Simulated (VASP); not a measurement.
Consider the following.

```xyz
5
Lattice="-2.0987 2.0987 5.6754 2.0987 -2.0987 5.6754 2.0987 2.0987 -5.6754" Properties=species:S:1:pos:R:3 pbc="T T T"
Ba     0.0000     0.0000     0.0000
Cu     2.0987     0.0000     2.8377
Cu     0.0000     2.0987     2.8377
As     0.0000     0.0000     7.2557
As     0.0000     0.0000     4.0950
```

The numbers are results of PBEsol GGA, VASP's PBE PAW potentials (set 64) (plane waves; VASP 6.6.1), not measurements. Numerical set-up: 400 eV cut-off, 12×12×12 Γ-centred mesh, tetrahedra with Blöchl corrections, potentials Ba_sv Cu As.

Unless said otherwise, spin-orbit coupling is left out, though it shifts the bands of the heavy elements here.

Q: Tabulate the total density of states (states/eV per cell) against energy (eV; zero at the valence-band maximum or, without a gap, the Fermi level).

A: 
(E (eV), DOS (states/eV)): (-9.99, 0.05); (-9.46, 0.00); (-8.92, 0.00); (-8.28, 0.00); (-7.75, 0.00); (-7.21, 0.00); (-6.57, 0.00); (-6.03, 0.00); (-5.50, 1.31); (-4.96, 3.13); (-4.43, 2.52); (-3.79, 12.6); (-3.25, 10.6); (-2.72, 5.33); (-2.08, 3.23); (-1.54, 3.36); (-1.01, 3.18); (-0.47, 2.33); (0.06, 2.39); (0.70, 1.55); (1.24, 0.81); (1.77, 0.73); (2.41, 2.00); (2.95, 3.01); (3.48, 2.55)
Within 2 eV below the Fermi level the largest weight inside VASP's projection spheres is Cu d, then As p.

The structure comes from a computed database's BaCu2As2 entry (I4/mmm); how it stands against other phases isn't given here. It was relaxed first.
